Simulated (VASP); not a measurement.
Output of a VASP run:

OSZICAR:
```
...
DAV:  39    -0.150518327787E+02    0.30197E-01   -0.68335E-04   810   0.189E-01    0.781E+01
DAV:  40    -0.144584300140E+02    0.59340E+00   -0.90368E-02   854   0.215E+00    0.501E+01
DAV:  41    -0.134604328688E+02    0.99800E+00   -0.41299E-01   900   0.427E+00    0.233E+01
DAV:  42    -0.124769705004E+02    0.98346E+00   -0.16256E+00   946   0.673E+00    0.362E+01
DAV:  43    -0.123848882230E+02    0.92082E-01   -0.51787E-01   956   0.332E+00    0.587E+01
DAV:  44    -0.124094775544E+02   -0.24589E-01   -0.60784E-02   880   0.127E+00    0.326E+01
DAV:  45    -0.124362756453E+02   -0.26798E-01   -0.34696E-02   916   0.686E-01    0.212E+01
DAV:  46    -0.123900595217E+02    0.46216E-01   -0.16019E-01   916   0.183E+00    0.281E+01
DAV:  47    -0.123921799688E+02   -0.21204E-02   -0.57418E-03   918   0.287E-01    0.233E+01
DAV:  48    -0.123874834203E+02    0.46965E-02   -0.52514E-02   920   0.979E-01    0.305E+01
DAV:  49    -0.123881559220E+02   -0.67250E-03   -0.14120E-02   878   0.578E-01    0.256E+01
DAV:  50    -0.123883498318E+02   -0.19391E-03   -0.10622E-03   898   0.664E-02    0.245E+01
DAV:  51    -0.123889401153E+02   -0.59028E-03   -0.19531E-03   860   0.515E-02    0.205E+01
DAV:  52    -0.123891577001E+02   -0.21758E-03   -0.48262E-04   878   0.340E-02    0.186E+01
DAV:  53    -0.123890375719E+02    0.12013E-03   -0.31977E-04   896   0.440E-02    0.179E+01
DAV:  54    -0.123889826033E+02    0.54969E-04   -0.43587E-04   920   0.474E-02    0.161E+01
DAV:  55    -0.123891150516E+02   -0.13245E-03   -0.48986E-04   906   0.246E-02    0.143E+01
DAV:  56    -0.123894114913E+02   -0.29644E-03   -0.72296E-04   904   0.643E-02    0.115E+01
DAV:  57    -0.123893004099E+02    0.11108E-03   -0.59868E-04   890   0.764E-02    0.108E+01
DAV:  58    -0.123894496332E+02   -0.14922E-03   -0.21460E-04   944   0.294E-02    0.879E+00
DAV:  59    -0.123895934851E+02   -0.14385E-03   -0.17547E-04   898   0.340E-02    0.739E+00
DAV:  60    -0.123897719954E+02   -0.17851E-03   -0.11519E-04   858   0.325E-02    0.575E+00
DAV:  61    -0.123899748656E+02   -0.20287E-03   -0.25707E-04   908   0.603E-02    0.318E+00
DAV:  62    -0.123900174199E+02   -0.42554E-04   -0.30304E-04   926   0.635E-02    0.254E+00
DAV:  63    -0.123900833917E+02   -0.65972E-04   -0.91427E-05   856   0.414E-02    0.117E+00
DAV:  64    -0.123901003469E+02   -0.16955E-04   -0.32545E-05   858   0.241E-02    0.607E-01
DAV:  65    -0.123901043780E+02   -0.40310E-05   -0.98548E-06   820   0.138E-02    0.468E-01
DAV:  66    -0.123941840741E+02   -0.40797E-02   -0.25550E-02   904   0.681E-01    0.437E+00
DAV:  67    -0.123902552107E+02    0.39289E-02   -0.14676E-02   898   0.543E-01    0.121E+00
DAV:  68    -0.123903710696E+02   -0.11586E-03   -0.25194E-04   854   0.604E-02    0.145E+00
DAV:  69    -0.123901868978E+02    0.18417E-03   -0.40357E-04   926   0.770E-02    0.790E-01
DAV:  70    -0.123901135313E+02    0.73366E-04   -0.47909E-04   936   0.906E-02    0.748E-01
DAV:  71    -0.123901645480E+02   -0.51017E-04   -0.53145E-04   954   0.935E-02    0.153E+00
DAV:  72    -0.123901089981E+02    0.55550E-04   -0.28402E-04   890   0.756E-02    0.934E-01
DAV:  73    -0.123901334707E+02   -0.24473E-04   -0.11278E-04   866   0.512E-02    0.113E+00
DAV:  74    -0.123901186330E+02    0.14838E-04   -0.35496E-05   840   0.229E-02    0.588E-01
DAV:  75    -0.123901129115E+02    0.57215E-05   -0.26789E-05   908   0.203E-02    0.276E-01
DAV:  76    -0.123901114367E+02    0.14748E-05   -0.28653E-05   886   0.213E-02    0.293E-02
DAV:  77    -0.123901110063E+02    0.43040E-06   -0.37960E-06   660   0.117E-02
   1 F= -.12390111E+02 E0= -.12311219E+02  d E =-.157784E+00  mag=    -0.9280
```

### OUTCAR
```
------------------------ aborting loop because EDIFF is reached ----------------------------------------
  FORCE on cell =-STRESS in cart. coord.  units (eV):
  Direction    XX          YY          ZZ          XY          YZ          ZX
  --------------------------------------------------------------------------------------
  Total       -0.3378456     -0.3378456     -0.3378456     -0.0000000      0.0000000     -0.0000000
  in kB       -5.7353013     -5.7353013     -5.7353013     -0.0000000      0.0000000     -0.0000000
  external PRESSURE =      -5.7353013 kB  Pullay stress =       0.0000000 kB
  volume of cell :       94.38
      direct lattice vectors                 reciprocal lattice vectors
     0.000000000  3.613662000  3.613662000    -0.138363798  0.138363798  0.138363798
     3.613662000  0.000000000  3.613662000     0.138363798 -0.138363798  0.138363798
     3.613662000  3.613662000  0.000000000     0.138363798  0.138363798 -0.138363798
 POSITION                                       TOTAL-FORCE (eV/Angst)
 -----------------------------------------------------------------------------------
      0.00000      0.00000      0.00000        -0.000000      0.000000     -0.000000
      5.42049      5.42049      5.42049         0.000000     -0.000000     -0.000000
      1.80683      1.80683      1.80683        -0.000000     -0.000000      0.000000
      3.61366      3.61366      3.61366        -0.000000      0.000000     -0.000000
 -----------------------------------------------------------------------------------
    total drift:                                0.000000     -0.000000     -0.000000
  FREE ENERGIE OF THE ION-ELECTRON SYSTEM (eV)
  ---------------------------------------------------
  free  energy   TOTEN  =       -12.3901110063 eV

  energy  without entropy=      -12.2323269958  energy(sigma->0) =      -12.31121900

 total charge

# of ion       s       p       d       f       tot
--------------------------------------------------
    1        2.011   5.641   1.001   1.054   9.707
    2        0.250   0.148   0.012   0.000   0.411
    3        0.250   0.148   0.012   0.000   0.411
    4        0.206   0.150   0.011   0.000   0.367
--------------------------------------------------
tot          2.718   6.088   1.037   1.054  10.896

 magnetization (x)

# of ion       s       p       d       f       tot
--------------------------------------------------
    1       -0.000   0.001  -0.026  -0.792  -0.818
    2       -0.002  -0.002  -0.001   0.000  -0.005
    3       -0.002  -0.002  -0.001   0.000  -0.005
    4        0.000   0.001  -0.001   0.000   0.000
--------------------------------------------------
tot         -0.004  -0.003  -0.028  -0.792  -0.827
```
(Selected blocks of OUTCAR.)

File POSCAR:
```
CeMg3
1
    0.0000000000     3.6136620000     3.6136620000
    3.6136620000     0.0000000000     3.6136620000
    3.6136620000     3.6136620000     0.0000000000
Ce Mg
1 3
Direct
  0.0000000000   0.0000000000   0.0000000000
  0.7500000000   0.7500000000   0.7500000000
  0.2500000000   0.2500000000   0.2500000000
  0.5000000000   0.5000000000   0.5000000000
```

Question: Write an INCAR and KPOINTS that could have produced this output.

Answer: This is not unique; one that fits is the input of the run itself, LDA (Ceperley-Alder, Perdew-Zunger), plane waves, VASP's LDA PAW potentials (set 64).

**KPOINTS**
```
Automatic mesh
0
Gamma
5 5 5
0 0 0
```

**INCAR**
```
SYSTEM = CeMg3
PREC = Accurate; ENCUT = 300; LREAL = .FALSE.
LASPH = .TRUE.
EDIFF = 1E-6; NELM = 100; ALGO = Normal
LMAXMIX = 6
ISMEAR = 0; SIGMA = 0.2
ISPIN = 2
ISIF = 2
LWAVE = .FALSE.; LCHARG = .FALSE.; LORBIT = 11
```

POTCAR, in this order: Ce Mg (LDA.64 set). Program: vasp_std. The INCAR's line for the spin-polarised start is left out here.

At this cut-off the stress carries a Pulay error, which pulls relaxed volumes low. The run has a spin-polarised start.

The structure comes from a computed database's CeMg3 entry; how it stands against other phases isn't given here. The cell was not relaxed at this level, and its volume differs by -5.9 % from the start's. The k-mesh is coarse (spacing up to 0.30 per Å, 2π included), so the numbers may not be converged in it. VASP warned that the highest band is occupied, so more bands are needed.
